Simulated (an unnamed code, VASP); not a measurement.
**Cross-check of Al between VASP and the unnamed code**

Wanted: the spread between two codes on one cell, functional and k mesh. The cell is taken from a series of runs on this material, whose earlier steps may have relaxed, scaled, displaced or heated it; both programs get it as it stands.

Program: the unnamed code. Level of theory: plane waves, with VASP 6.6.1 beside it; PBEsol. Results are calculated unless marked as measured.

## 1. Starting point

The cell holds 3 atoms: 3 Al. Cell: a = 2.789 Å, b = 2.789 Å, c = 33.130 Å, α = 90.0°, β = 90.0°, γ = 120.0°. It derives from Al. Vacuum lies along c.

## 2. The unnamed code: zone-centre phonons, PBEsol

The unnamed code runs on its PAW soft_1 files.

Second derivatives magnify differences that forces hide, and they need a tight electronic threshold.

File input.yaml:

```yaml
crystal:
  lattice:
    - [2.7891264669, 2.8185e-06, 0.0]
    - [-1.3945656743, 2.4154529654, 0.0]
    - [0.0, 0.0, 33.1300117784]
  atoms:
    - { symbol: Al, position: [0.0, 0.0, 0.196121002] }
    - { symbol: Al, position: [0.3333333333, 0.6666666667, 0.266601022] }
    - { symbol: Al, position: [0.6666666667, 0.3333333333, 0.337081042] }
  periodic: [true, true, false]
kpoints:
  mp_grid: { grid: [18, 18, 1] }
hamiltonian:
  xc: pbesol
  pseudopotentials: { kind: paw, paw: { folder: soft_1 }, xc_functional: pbe }
scf:
  occupations: { method: methfessel_paxton, width: 0.2 }
output:
  eigenvalues: true
phonons:
  method: dfpt
  qmesh: [6, 6, 1]
  temperatures: { t_max: 1000, t_step: 50 }
  qpath:
    path:
      - [0.0, 0.0, 0.0]
      - [0.5, 0.0, 0.0]
      - [0.33333333, 0.33333333, 0.0]
      - [0.0, 0.0, 0.0]
    npoints: 10
```

On the command line:

```
$ dft run input.yaml --threads 4 --pin off --max-ram 16384MiB --backend cpu --events-out ev --progress --plain --runs-dir out
```

Numbers of over 12 decimals in the logs are rounded to 6 here.

The program printed:

```text
Warning: crystal.symmetry: narrowed to the stabiliser of the run's FFT grids — unitary ops 12 → 6. A phonons.method: dfpt run fills in the rows of the dynamical matrix that it does not solve by its symmetry operations, which is exact only for operations that map its FFT grids onto themselves: filled in by any other, the frequencies could depend on the order in which like atoms are typed, or, by more than the grids' own error, on where the crystal sits among the grids' points. Excluded: 6 operations. The run can therefore solve more perturbations, solve them on more k-points, or both, and cost more. [rest of the remark cut]
Engine: dft, aarch64-unknown-linux-gnu
Pseudopotentials: kind: paw
Pseudopotential: Al, paw, valence charge 3, recommended cutoff 420 eV (normal), soft_1/Al.paw
Functional definition: PBEsol
  exchange = pbesol_x
  correlation = pbesol_c
Crystal: 3 atoms, lattice volume = 223.197 Å³
Basis set: ecut = 420 eV, 4407 PW (Γ), exchange–correlation on 40×40×450 points (8 copies of the dense FFT grid, shifted against one another)
Bands: 9, of which v1, the nominal top of the filled ones, is band 5 counted from 1 (4 counted from 0)
Symmetry: 12 space group operations
k-points: 37 of 324 (irreducible under 6 space group operations, time reversal used)
Non-local potential: Al, projectors of the file, l = 0: 2, l = 1: 2, l = 2: 1
PAW form: soft (Blöchl's): semilocal exchange-correlation on the pseudo side does not see the compensation charge
PAW frozen core: Al, regenerated for the run's functional, and the local potential with it (the file was generated under x = pbe(κ = 0.804, μ = 0.219515), c = pbe(β = 0.066725))
PAW one-centre angular grid: Al, 110 points (default); XC on 64 Gauss nodes
Initial density: superposition of atomic densities (neutral atoms: chi_scale 0, normalization atom)
Initial wavefunctions: pseudopotential atomic-orbital guess
Functional: x = pbesol(κ = 0.804, μ = 0.123457), c = pbesol(β = 0.046)
SCF iter   1: F=—  HF=-1573.504654 eV  |F-HF|=—  |Δ(HF+E_count)|=         —  Δρ=1.50e-2  dr2=3.46e0  ethr=3.10e-3  ⟨swp⟩=12.1  Hψ=4430  notcnv=0
preconditioner: auto → LDOS  [metal: Δε(μ)=0.040 eV  Ē_g=7.683 eV  σ=0.200 eV  W_gap=0.17  n_scr=16 (ndim 8)  ℏωp=7.5 eV  f_vac=0.676  D(μ)=1.94/eV (n_scr^D=12)  β→1.0]
SCF iter   2: F=—  HF=-1572.891658 eV  |F-HF|=—  |Δ(HF+E_count)|=   6.13e-1  S|Δr|=    0.00e0  Δρ=7.72e-3  dr2=4.26e-1  ethr=3.10e-3  ⟨swp⟩=3.7  Hψ=1011  notcnv=0  defer=10
SCF iter   3: F=—  HF=-1572.852562 eV  |F-HF|=—  |Δ(HF+E_count)|=   3.91e-2  S|Δr|=    0.00e0  Δρ=1.21e-3  dr2=3.24e-2  ethr=3.10e-3  ⟨swp⟩=3.8  Hψ=821  notcnv=0  defer=9
SCF iter   4: F=—  HF=-1572.847204 eV  |F-HF|=—  |Δ(HF+E_count)|=   5.36e-3  S|Δr|=    0.00e0  Δρ=1.76e-4  dr2=5.58e-4  ethr=3.60e-4  ⟨swp⟩=2.2  Hψ=669  notcnv=0  defer=6
SCF iter   5: F=—  HF=-1572.847259 eV  |F-HF|=—  |Δ(HF+E_count)|=   5.47e-5  S|Δr|=    0.00e0  Δρ=3.55e-5  dr2=2.97e-6  ethr=6.20e-6  ⟨swp⟩=3.1  Hψ=621  notcnv=0  defer=6
SCF iter   6: F=—  HF=-1572.847263 eV  |F-HF|=—  |Δ(HF+E_count)|=   3.40e-6  S|Δr|=    0.00e0  Δρ=7.05e-6  dr2=4.43e-7  ethr=3.30e-8  ⟨swp⟩=3.4  Hψ=690  notcnv=0  defer=6
SCF iter   7: F=—  HF=-1572.847259 eV  |F-HF|=—  |Δ(HF+E_count)|=   3.79e-6  S|Δr|=    0.00e0  Δρ=1.03e-6  dr2=1.27e-8  ethr=4.92e-9  ⟨swp⟩=2.5  Hψ=530  notcnv=0  defer=6
SCF iter   8: F=—  HF=-1572.847259 eV  |F-HF|=—  |Δ(HF+E_count)|=   2.34e-8  S|Δr|=    0.00e0  Δρ=2.56e-7  dr2=5.78e-10  ethr=1.41e-10  ⟨swp⟩=2.6  Hψ=568  notcnv=0  defer=6
SCF iter   9: F=-1572.847259 eV  HF=-1572.847259 eV  |F-HF|=2.41e-11  |Δ(HF+E_count)|=  9.59e-10  S|Δr|=    0.00e0  Δρ=2.41e-8  dr2=6.69e-12  ethr=1.00e-12  ⟨swp⟩=13.5  Hψ=3651  notcnv=0
SCF 1 converged in 9 iterations: F = -1572.847259 eV  dr2 = 6.69e-12
  greatest PAW one-centre occupation: 0.465 electrons in one spin orbital (limit 2), on the Al atom at site 2 (counted from 0), in its partial waves of l = 0
phonons: the bands overlap, so this run is a metal and interpolates without the dipole-dipole term. If the crystal is really an insulator or semiconductor, its LO-TO splitting is missing
NSCF: frozen V_eff on 37 k-points
NSCF: frozen V_eff on 164 k-points
DFPT response loops at q = (0, 0, 0) (fractional): preconditioner auto → none (partly filled bands, converged f_vac=0.695); β = 0.50; Broyden in place of MSR1
NSCF: frozen V_eff on 648 k-points
DFPT response loops at q = (0, 0.166667, 0) (fractional): mixed as the last ones told, above
NSCF: frozen V_eff on 648 k-points
DFPT response loops at q = (0, 0.333333, 0) (fractional): mixed as the last ones told, above
NSCF: frozen V_eff on 328 k-points
DFPT response loops at q = (0, -0.5, 0) (fractional): mixed as the last ones told, above
NSCF: frozen V_eff on 648 k-points
DFPT response loops at q = (0.166667, 0.166667, 0) (fractional): mixed as the last ones told, above
NSCF: frozen V_eff on 648 k-points
DFPT response loops at q = (0.166667, 0.333333, 0) (fractional): mixed as the last ones told, above
NSCF: frozen V_eff on 648 k-points
DFPT response loops at q = (0.333333, 0.333333, 0) (fractional): mixed as the last ones told, above
SCF converged after 9 iterations
Stability not checked: this state was not tested for a lower state beside it, because cold or Methfessel-Paxton smearing, or corrected tetrahedra, fill the levels in a way that the test cannot read (fill_not_monotonic; see scf.lower_state_search)
Free energy (F): -1572.847259 eV
Harris-Foulkes:  -1572.847259 eV  (|F-HF|=2.41e-11)
Internal energy: -1572.850164 eV  (E = F + TS)
E sigma→0 (E₀):  -1572.847985 eV
Entropy (-TS):   0.002905 eV (0.968 meV/atom)
Fermi energy:    -3.767635 eV
--- Per-component energies (eV) ---
  E_band       = -72.875886
  E_kinetic    = 66.279940
  E_local      = -6467.716387  (includes V_loc(G=0)·N_el)
  E_nonlocal   = 30.822817
  E_hartree    = 3197.307122
  E_xc         = -111.002423
  E_vxc        = -86.405004  (∫ρ·V_xc dr)
  E_paw        = -1370.260251  (= ΣΔE_a)
  E_vpaw       = -10.471592  (= ΣTr[D̂ρ^β])
  E_aug_tail   = -0.000009  (compensation charges beyond the density's cutoff)
  E_ewald      = 3081.661608
  E_core_change = 0.057417  (= ΣΔE_core)
  E_smearing   = 0.002905  (= −TS)
  E_closure    = -0.000000  (closes the sum)
  Σ components = -1572.847259   (vs F -1572.847259, Δ=0.00e0)
--- Band table (eV; the first three rows and the last of 37) ---
  k-point 0: bands = ["-14.7302", "-13.0439", "-10.4222", "-7.2605", "-3.7510", "-1.0937 (-1.0940°)", "-0.1007 (-0.1380°)", "0.4061", "0.9397"]
  k-point 1: bands = ["-14.6523", "-12.9666", "-10.3450", "-7.1870", "-3.6777", "-1.0185 (-1.0188°)", "-0.0225 (-0.0596°)", "0.4839", "1.0178"]
  k-point 2: bands = ["-14.4187", "-12.7349", "-10.1141", "-6.9668", "-3.4591", "-0.7950 (-0.7952°)", "0.2115 (0.1754°)", "0.7157", "1.2511"]
  k-point 36: bands = ["-6.6570", "-6.6570", "-6.4892", "-5.5413", "-4.7113", "-4.7113", "-2.1254", "-2.1254", "-1.8248"]
  ° read free of the cell's end (the report's vacuum.weakly_bound_levels)
--- Phonons (Γ-DFPT): 6 representative perturbations + reference (Σ response iterations 18) ---
  ASR residual: 2.167e-5 → 0.000e0 eV/Å²; symmetrization residual: 2.674e-6 eV/Å²
  The last average, over the group as it would stand without the narrowing to the FFT grids, took up to 1.271e-6 eV/Å² of the zone centre's force constants
  ASR residual per site (eV/Å²): 1.97e-5 4.80e-6 2.17e-5
  Γ frequencies (cm⁻¹): 0.00 0.00 0.00 78.67 78.67 122.95 122.95 166.08 308.90
--- Phonons (arbitrary-q DFPT): 7 irreducible q on the 6×6×1 mesh ---
  q = [0.0000, 0.0000, 0.0000] (star 1, of the zone-centre solve; hermiticity 4.24e-7, symmetrization 2.12e-7, taken by the last average 2.01e-7): -0.00 -0.00 -0.00 78.67 78.67 122.95 122.95 166.08 308.90
  q = [0.0000, 0.1667, 0.0000] (star 6, 9 solved perturbations in 2457 linear systems a pass and spin channel, the states on 324 of 324 k-point pairs; hermiticity 1.15e-7, symmetrization 2.57e-7, taken by the last average 2.93e-7): 49.72 76.68 113.10 145.71 152.65 170.01 174.41 210.48 293.34
  q = [0.0000, 0.3333, 0.0000] (star 6, 9 solved perturbations in 2457 linear systems a pass and spin channel, the states on 324 of 324 k-point pairs; hermiticity 6.02e-8, symmetrization 1.53e-7, taken by the last average 1.61e-7): 113.35 140.18 154.51 164.90 185.59 240.81 281.16 296.03 300.16
  q = [0.0000, -0.5000, 0.0000] (star 3, 9 solved perturbations in 1257 linear systems a pass and spin channel, the states on 164 of 324 k-point pairs; hermiticity 4.19e-8, symmetrization 7.29e-8, taken by the last average 6.08e-8): 151.87 160.91 175.95 184.16 208.47 222.89 326.54 327.82 342.33
  q = [0.1667, 0.1667, 0.0000] (star 6, 6 solved perturbations in 1485 linear systems a pass and spin channel, the states on 324 of 324 k-point pairs; hermiticity 1.01e-7, symmetrization 7.89e-11, taken by the last average 1.75e-7): 97.06 154.59 157.76 166.58 186.20 227.76 254.42 270.30 284.35
  q = [0.1667, 0.3333, 0.0000] (star 12, 9 solved perturbations on 324 of 324 k-point pairs: no pair is spared here; hermiticity 3.54e-8, symmetrization 0.00e0, taken by the last average 7.06e-8): 144.49 169.31 203.09 205.96 220.27 240.21 300.17 305.01 321.33
  q = [0.3333, 0.3333, 0.0000] (star 2, 6 solved perturbations in 1164 linear systems a pass and spin channel, the states on 324 of 324 k-point pairs; hermiticity 5.21e-8, symmetrization 2.08e-8, taken by the last average 8.05e-8): 171.20 171.20 201.87 264.75 264.75 284.01 284.43 300.74 300.74
  sum rule: each row above includes the acoustic sum rule's correction from the zone centre's row sums; it moved no ω² by more than (0.47 cm⁻¹)²
  mesh force constants: q→R imaginary residual 1.40e-18; ASR residual 2.167e-5 → 0.000e0 eV/Å²; symmetrization residual 6.217e-15 eV/Å²
  interpolated dispersion: 31 rows × 9 modes
  density of states and harmonic sums: on the 30×30×1 q-mesh, interpolated from the force constants of a 6×6×1 supercell (no non-analytic term)
  largest difference from the sums on the solved wave vectors: F 1.78e-2 eV, S 2.30e-5 and C_V 5.17e-6 eV/K
  zero-point energy: 0.116081 eV/cell   skipped modes (ω ≤ 0): 6, of them read as no rigid motion or as one in doubt: 3 (2.000e-2 modes/cell left out, lowest -8.84 cm⁻¹)   left out of the sums: 2.59e-3 of the cell's modes: C_V's classical limit lies that fraction below 3 k_B per atom; for a crystal, a wire or a layer, F and S can be off by more, and a phonons.interpolated_qmesh denser along its periods is the remedy for the sampling
```

Elapsed: 8 min, on 4 threads of Arm Neoverse V1, shared host; peak memory 1.6 GiB.

(Continued in part 2 of 2.)

[Lines on the potential files, build, host, timing and source positions are cut from VASP's logs without a mark.]

[Logs are printed without paths, hosts, clocks, repeated set-up lines and the standing remarks that a program may print on its own settings, such as how far it seeks lower states.]

[Hosts, paths, dates, database ids (printed as entryN), source tags and the programs' standing remarks are cut or masked in the printed files.]

[VASP runs that did not converge can be left out without a line of their own.]
